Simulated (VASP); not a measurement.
Input:

```xyz
4
Lattice="2.1455 1.2387 7.3026 -2.1455 1.2387 7.3026 0.0000 -2.4774 7.3026" Properties=species:S:1:pos:R:3 pbc="T T T"
K      0.0000     0.0000    10.9539
La     0.0000     0.0000     0.0000
S      0.0000     0.0000    16.1406
S      0.0000     0.0000     5.7672
```

Method: r2SCAN meta-GGA, VASP's PBE PAW potentials (set 64) (plane waves; VASP). Numerical set-up: 400 eV cut-off, 7×7×7 Γ-centred mesh, tetrahedra with Blöchl corrections, potentials K_sv La S.

Q: Give the energies of bands 11 to 19 at the high-symmetry points, in eV from the valence-band maximum.

A: 
```csv
band,Γ,T,H2,L,S0,F
11,-2.15,-1.69,-1.46,-1.97,-1.49,-2.21
12,-1.40,-1.35,-1.42,-1.15,-1.36,-1.20
13,-1.40,-1.35,-1.23,-1.04,-1.26,-0.98
14,-0.16,-0.87,-0.85,-0.99,-0.81,-0.89
15,0.00,-0.11,-0.75,-0.53,-0.79,-0.29
16,0.00,-0.11,-0.37,-0.31,-0.38,-0.25
17,4.20,4.14,3.84,3.54,3.85,3.02
18,4.20,4.29,4.08,4.27,4.15,4.25
19,4.24,4.44,4.21,4.36,4.15,4.33
```

The gap is indirect, 3.02 eV, from the valence maximum at Γ to the conduction minimum at F.

The structure comes from a computed database's KLaS2 entry (R-3m); how it stands against other phases isn't given here. It was relaxed first.
